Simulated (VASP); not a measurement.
# RuRh (an interface model) in VASP: relaxation of the atoms with PBE+D3(BJ)

Aim: the relaxation of the atoms of RuRh (an interface model) with PBE+D3(BJ).

Everything below comes from runs of VASP 6.6.1. Logs are shortened: lines on timing, memory, paths and dates and some standing lists are left out, and cuts for length are marked.

## Step 1: The crystal as given

The cell holds a interface, 8 atoms: a = 2.698 Å, b = 2.698 Å, c = 27.713 Å, α = 90.00°, β = 90.00°, γ = 120.00°.

The cell was built by a generator and needn't be a form met in nature.

## Step 2: Relaxation of the atoms, PBE+D3(BJ)

Contents of INCAR:

```
SYSTEM = RuRh
PREC     = Accurate       ! precision mode
ENCUT    = 520            ! plane-wave cutoff, eV
EDIFF    = 1E-7           ! SCF threshold, eV
ISMEAR   = 1              ! smearing method
SIGMA    = 0.1            ! smearing width, eV
LREAL    = .FALSE.        ! projectors in reciprocal space
LASPH    = .TRUE.         ! aspherical terms in the spheres
NELM     = 120            ! most SCF steps
ALGO     = Normal         ! electronic algorithm
ISIF     = 2              ! what is computed and relaxed
LWAVE    = .FALSE.        ! write WAVECAR
LCHARG   = .FALSE.        ! write CHGCAR
LDIPOL   = .TRUE.       
IDIPOL   = 3            
DIPOL    = 0.5 0.5 0.499
GGA      = PE             ! functional
IVDW     = 12             ! dispersion correction
IBRION   = 2              ! ionic algorithm
NSW      = 90             ! ionic steps
EDIFFG   = -0.02          ! ionic threshold
KPAR     = 2
```

Contents of KPOINTS:

```
regular mesh
0
G
  14 14 1
  0 0 0
```

Contents of POSCAR:

```
RuRh
1.0
    2.6979127300      0.0000000000      0.0000000000
   -1.3489563700      2.3364609300      0.0000000000
    0.0000000000      0.0000000000     27.7128158800
Ru Rh
4 4
Selective dynamics
Direct
    0.3333330000      0.6666670000      0.2165063300  F F F
    0.6666670000      0.3333330000      0.2934112100  T T T
    0.3333330000      0.6666670000      0.3703160900  T T T
    0.6666670000      0.3333330000      0.4472209700  T T T
    0.6666670000      0.3333330000      0.5482572500  T T T
    0.3333340000      0.6666660000      0.6266681900  T T T
    0.0000000000      1.0000000000      0.7050827400  T T T
    0.6666670000      0.3333330000      0.7834936700  T T T
```

Potentials or basis: VASP PAW PBE potentials, release 64 (Ru_pv, Rh_pv).

The run is started by

```
$ cat potpaw_PBE.64/Ru_pv/POTCAR potpaw_PBE.64/Rh_pv/POTCAR > POTCAR
$ mpirun -np 2 vasp_std > vasp.out
```

OUTCAR:

```text
SYSTEM = RuRh
   PREC = Accurate
   ENCUT = 520
   EDIFF = 1E-7
   ISMEAR = 1
   LREAL = .FALSE.
   LASPH = .TRUE.
   NELM = 120
   ISIF = 2
   GGA = PE
   IVDW = 12
   IBRION = 2
   NSW = 90
   EDIFFG = -0.02
 IVDW          = 12

 ion  position               nearest neighbor table
   1  0.333  0.667  0.217-   2 2.64   2 2.64   2 2.64
   2  0.667  0.333  0.293-   1 2.64   3 2.64   1 2.64   3 2.64   1 2.64   3 2.64
   3  0.333  0.667  0.370-   4 2.64   2 2.64   4 2.64   2 2.64   4 2.64   2 2.64
   4  0.667  0.333  0.447-   3 2.64   3 2.64   3 2.64   5 2.80
   5  0.667  0.333  0.548-   6 2.67   6 2.67   6 2.67   4 2.80
   6  0.333  0.667  0.627-   5 2.67   5 2.67   5 2.67   7 2.67   7 2.67   7 2.67
   7  0.000  0.000  0.705-   8 2.67   8 2.67   8 2.67   6 2.67   6 2.67   6 2.67
   8  0.667  0.333  0.783-   7 2.67   7 2.67   7 2.67

  LATTYP: Found a hexagonal cell.
 ALAT       =     2.6979127300
 C/A-ratio  =    10.2719467431

  Lattice vectors:

 A1 = (   2.6979127300,   0.0000000000,   0.0000000000)
 A2 = (  -1.3489563700,   2.3364609300,   0.0000000000)
 A3 = (   0.0000000000,   0.0000000000,  27.7128158800)

Analysis of symmetry for initial positions (statically):
=====================================================================
 Subroutine PRICEL returns:
 Original cell was already a primitive cell.

 Routine SETGRP: Setting up the symmetry group for a
 hexagonal supercell.

 Subroutine GETGRP returns: Found  6 space group operations
 (whereof  6 operations were pure point group operations)
 out of a pool of 24 trial point group operations.

The static configuration has the point symmetry C_3v.

Analysis of symmetry for dynamics (positions and initial velocities):
=====================================================================
 Subroutine PRICEL returns:
 Original cell was already a primitive cell.

 Routine SETGRP: Setting up the symmetry group for a
 hexagonal supercell.

 Subroutine GETGRP returns: Found  6 space group operations
 (whereof  6 operations were pure point group operations)
 out of a pool of 24 trial point group operations.

The dynamic configuration has the point symmetry C_3v.

Analysis of constrained symmetry for selective dynamics:
=====================================================================
 Subroutine PRICEL returns:
 Original cell was already a primitive cell.

 Routine SETGRP: Setting up the symmetry group for a
 hexagonal supercell.

 Subroutine GETGRP returns: Found  6 space group operations
 (whereof  6 operations were pure point group operations)
 out of a pool of 24 trial point group operations.

The constrained configuration has the point symmetry C_3v.

 Subroutine INISYM returns: Found  6 space group operations
 (whereof  6 operations are pure point group operations),
 and found     1 'primitive' translations

----------------------------------------------------------------------------------------

                                     Primitive cell

  volume of cell :     174.6896

  direct lattice vectors                    reciprocal lattice vectors
     2.697912730  0.000000000  0.000000000     0.370656912  0.213998871  0.000000000
    -1.348956370  2.336460930  0.000000000     0.000000000  0.427997741  0.000000000
     0.000000000  0.000000000 27.712815880     0.000000000  0.000000000  0.036084388

  length of vectors
     2.697912730  2.697912705 27.712815880     0.427997737  0.427997741  0.036084388

  position of ions in fractional coordinates (direct lattice)
     0.333333000  0.666667000  0.216506330
     0.666667000  0.333333000  0.293411210
     0.333333000  0.666667000  0.370316090
     0.666667000  0.333333000  0.447220970
     0.666667000  0.333333000  0.548257250
     0.333334000  0.666666000  0.626668190
     0.000000000  0.000000000  0.705082740
     0.666667000  0.333333000  0.783493670

  ion indices of the primitive-cell ions
   primitive index   ion index
                 1           1
                 2           2
                 3           3
                 4           4
                 5           5
                 6           6
                 7           7
                 8           8

----------------------------------------------------------------------------------------

 KPOINTS: regular mesh

Automatic generation of k-mesh.
 Grid dimensions read from file:
 generate k-points for:   14   14    1

 Generating k-lattice:

  Cartesian coordinates                     Fractional coordinates (reciprocal lattice)
     0.026475494  0.015285634  0.000000000     0.071428571  0.000000000  0.000000000
     0.000000000  0.030571267  0.000000000     0.000000000  0.071428571  0.000000000
     0.000000000  0.000000000  0.036084388     0.000000000  0.000000000  1.000000000

  Length of vectors
     0.030571267  0.030571267  0.036084388

  Shift w.r.t. Gamma in fractional coordinates (k-lattice)
     0.000000000  0.000000000  0.000000000

 Subroutine IBZKPT returns following result:
 ===========================================

 Found     24 irreducible k-points:

 Following reciprocal coordinates:
            Coordinates               Weight
  0.000000  0.000000  0.000000      1.000000
  0.071429  0.000000  0.000000      6.000000
  0.142857  0.000000  0.000000      6.000000
  0.214286  0.000000  0.000000      6.000000
  0.285714  0.000000  0.000000      6.000000
  0.357143  0.000000  0.000000      6.000000
[... 16 lines left out ...]
  0.285714  0.285714  0.000000      6.000000
  0.357143  0.285714  0.000000      6.000000
   k-points           NKPTS =     24   k-points in BZ     NKDIM =     24   number of bands    NBANDS=     69
   number of dos      NEDOS =    301   number of ions     NIONS =      8
   total plane-waves  NPLWV =  84000
   dimension x,y,z NGX =    20 NGY =   20 NGZ =  210
   dimension x,y,z NGXF=    40 NGYF=   40 NGZF=  420
   ions per type =               4   4
   NGX,Y,Z   is equivalent  to a cutoff of  12.32, 12.32, 12.60 a.u.
   NGXF,Y,Z  is equivalent  to a cutoff of  24.65, 24.65, 25.20 a.u.
 SYSTEM =  RuRh
   PREC   = accura    normal or accurate (medium, high low for compatibility)
   ISTART =      0    job   : 0-new  1-cont  2-samecut
   ICHARG =      2    charge: 1-file 2-atom 10-const
   ISPIN  =      1    spin polarized calculation?
   LNONCOLLINEAR =      F non collinear calculations
   LSORBIT =      F    spin-orbit coupling
   LASPH  =      T    aspherical Exc in radial PAW
   ENCUT  =  520.0 eV  38.22 Ry    6.18 a.u.   5.02  5.02 51.53*2*pi/ulx,y,z
   NELM   =    120;   NELMIN=  2; NELMDL= -5     # of ELM steps
   EDIFF  = 0.1E-06   stopping-criterion for ELM
   LREAL  =      F    real-space projection
   EDIFFG = -.2E-01   stopping-criterion for IOM
   NSW    =     90    number of steps for IOM
   IBRION =      2    ionic relax: 0-MD 1-quasi-New 2-CG
   NFREE  =      1    steps in history (QN), initial steepest desc. (CG)
   ISIF   =      2    stress and relaxation
   ISYM   =      2    0-nonsym 1-usesym 2-fastsym
   POTIM  = 0.5000    time-step for ionic-motion
   TEBEG  =    0.0;   TEEND  =   0.0 temperature during run
   PSTRESS=    0.0 pullay stress
   NELECT =     116.0000    total number of electrons
   NUPDOWN=      -1.0000    fix difference up-down
   EMIN   =  10.00;   EMAX   =-10.00  energy-range for DOS
   EFERMI =   0.00;   METHOD = LEGACY
   ISMEAR =     1;   SIGMA  =   0.10  broadening in eV -4-tet -1-fermi 0-gaus
   EFERMI_NEDOS =   21; number of points for ismear=-14 and -15
   IALGO  =     38    algorithm
   IMIX   =      4    mixing-type and parameters
     AMIX     =   0.40;   BMIX     =  1.00
     AMIX_MAG =   1.60;   BMIX_MAG =  1.00
  volume/ion in A,a.u.               =      21.84       147.36
  Fermi-wavevector in a.u.,A,eV,Ry     =   1.428253  2.699007 27.754613  2.039907
  Thomas-Fermi vector in A             =   2.548335
   LORBIT       =      0    0 simple, 1 ext, 2 COOP (PROOUT), +10 PAW based schemes
   GGA     = PE    functional components
   LHFCALC =     F    Hartree Fock is set to
   AEXX    =    0.0000 exact exchange contribution
   IVDW    =    12    specifies the selected vdW correction
   LEPSILON=     F    determine dielectric tensor
   LRPA    =     F    only Hartree local field effects (RPA)
 conjugate gradient relaxation of ions
 non-spin polarized calculation
 Methfessel and Paxton  Order N= 1 SIGMA  =   0.10
  energy-cutoff  :      520.00
  volume of cell :      174.69
 maximum number of plane-waves:      4769
 NGX is ok and might be reduce to    20
   NGX =  9   NGY =  9   NGZ =103

--------------------------------------- Ionic step        1  -------------------------------------------

 number of electron     116.0000001 magnetization

 Free energy of the ion-electron system (eV)
  ---------------------------------------------------
  ext. energy  EPLUGINS =         0.00000000
  ---------------------------------------------------
  free energy    TOTEN  =       -63.39252655 eV

  energy without entropy =      -63.39451368  energy(sigma->0) =      -63.39318893

------------------------ aborting loop because EDIFF is reached ----------------------------------------

 Edisp (eV)   -4.25555

 E8    (eV) :    -1.9574

  FORCE on cell =-STRESS in cart. coord.  units (eV):
  Direction    XX          YY          ZZ          XY          YZ          ZX
  --------------------------------------------------------------------------------------
  -------------------------------------------------------------------------------------
  Total      -5.63993    -5.63993    -7.15461     0.00000    -0.00000     0.00000
  in kB     -51.72701   -51.72701   -65.61902     0.00000    -0.00000     0.00000
  external pressure =      -56.36 kB  Pullay stress =        0.00 kB
[... 115 lines left out ...]
  FREE ENERGIE OF THE ION-ELECTRON SYSTEM (eV)
  ---------------------------------------------------
  free  energy   TOTEN  =       -67.7786850380 eV

  energy  without entropy=      -67.7781292837  energy(sigma->0) =      -67.77849979

 vacuum level on the upper side and lower side of the slab       (xc-potential included)         0.029        -0.229

 dipolmoment           0.000000      0.000000     -0.000087 electrons x Angstroem

[... ionic steps 4 to 23 ...]

--------------------------------------- Ionic step       24  -------------------------------------------

 number of electron     116.0000012 magnetization

------------------------ aborting loop because EDIFF is reached ----------------------------------------

 Edisp (eV)   -4.35923

 E8    (eV) :    -2.0053
[... 81 lines left out ...]
  energy  without entropy=      -67.9703282957  energy(sigma->0) =      -67.96797588

--------------------------------------- Ionic step       26  -------------------------------------------

 number of electron     116.0000013 magnetization

 dipolmoment           0.000000      0.000000      0.003376 electrons x Angstroem

 Free energy of the ion-electron system (eV)
  ---------------------------------------------------
  ext. energy  EPLUGINS =         0.00000000
  ---------------------------------------------------
  free energy    TOTEN  =       -63.60747275 eV

  energy without entropy =      -63.61100741  energy(sigma->0) =      -63.60865097

 E-fermi :   5.8425     XC(G=0):  -9.5326

 val. band max:        5.8412509236   @ k =   0.3571   0.2143   0.0000
 cond. band min:       5.8757123533   @ k =   0.3571   0.2857   0.0000
 fundamental gap:      0.0344614297
 Fermi energy:         5.8424935196

 k-point     1 :       0.0000    0.0000    0.0000
  band No.  band energies     occupation
      1     -41.1735      2.00000
      2     -40.8782      2.00000
      3     -40.6240      2.00000
      4     -40.6240      2.00000
      5     -40.5769      2.00000
      6     -40.5252      2.00000
[... 1717 lines left out ...]
     68      12.8904      0.00000
     69      13.2042      0.00000

------------------------ aborting loop because EDIFF is reached ----------------------------------------

 vacuum level on the upper side and lower side of the slab       (xc-potential included)        -0.128        -0.282

 Edisp (eV)   -4.35940

 E8    (eV) :    -2.0054

  FORCE on cell =-STRESS in cart. coord.  units (eV):
  Direction    XX          YY          ZZ          XY          YZ          ZX
  --------------------------------------------------------------------------------------
  -------------------------------------------------------------------------------------
  Total      -4.30361    -4.30361    -0.23957     0.00000    -0.00000    -0.00000
  in kB     -39.47085   -39.47084    -2.19723     0.00000    -0.00000    -0.00000
  external pressure =      -27.05 kB  Pullay stress =        0.00 kB
[... 23 lines left out ...]
  FREE ENERGIE OF THE ION-ELECTRON SYSTEM (eV)
  ---------------------------------------------------
  free  energy   TOTEN  =       -67.9668695409 eV

  energy  without entropy=      -67.9704041981  energy(sigma->0) =      -67.96804776

 reached required accuracy - stopping structural energy minimisation

 vacuum level on the upper side and lower side of the slab        10.842        10.686
```

It took 1.8 h on 2 MPI ranks of Intel Xeon Platinum 8488C (Sapphire Rapids), shared host; peak memory 0.42 GiB.

Results:

- Free energy: -67.9669 eV
- Energy gained by relaxing: 39.8 meV/atom
- Ionic steps: 26
- Band gap on the k mesh: none (metal or under the smearing width)
- Dispersion energy per atom: -0.545 eV

Step by step:
```
step  energy change (eV)  largest force (eV/Å)  pressure (GPa)
   1              0.0000                1.1332           -5.64
   2             -0.0844                0.7822           -6.14
   3             -0.1306                0.6476           -6.45
   4             -0.1666                0.4965           -6.83
   5             -0.1675                0.5404           -6.88
   6             -0.1899                0.7042           -6.84
   7             -0.1937                0.7953           -6.77
   8             -0.2071                0.7676           -6.52
   9             -0.2337                0.6812           -5.72
  10             -0.2142                0.8253           -3.84
  11             -0.2388                0.6274           -5.21
  12             -0.2460                0.6173           -5.12
  13             -0.2628                0.5875           -4.80
  14             -0.2717                0.5283           -4.11
  15             -0.2728                0.5435           -4.31
  16             -0.2788                0.5452           -4.21
  17             -0.2922                0.5514           -3.84
  18             -0.2971                0.6780           -3.05
  19             -0.2990                0.5581           -3.35
  20             -0.3074                0.4413           -3.20
  21             -0.3140                0.2975           -2.83
  22             -0.3180                0.1080           -2.77
  23             -0.3182                0.0709           -2.76
  24             -0.3187                0.0303           -2.73
  25             -0.3187                0.0328           -2.73
  26             -0.3188                0.0199           -2.70
```

Final structure:
```
Ru Rh
1.0
     2.69791    0.00000    0.00000
    -1.34896    2.33646    0.00000
     0.00000    0.00000   27.71282
Ru Rh
4 4
Cartesian
  0.0000 1.5576 6.0000
  1.3490 0.7788 8.0861
  0.0000 1.5576 10.2097
  1.3490 0.7788 12.3142
  1.3490 0.7788 14.7634
  0.0000 1.5576 16.9521
  0.0000 0.0000 19.1329
  1.3490 0.7788 21.2813
```
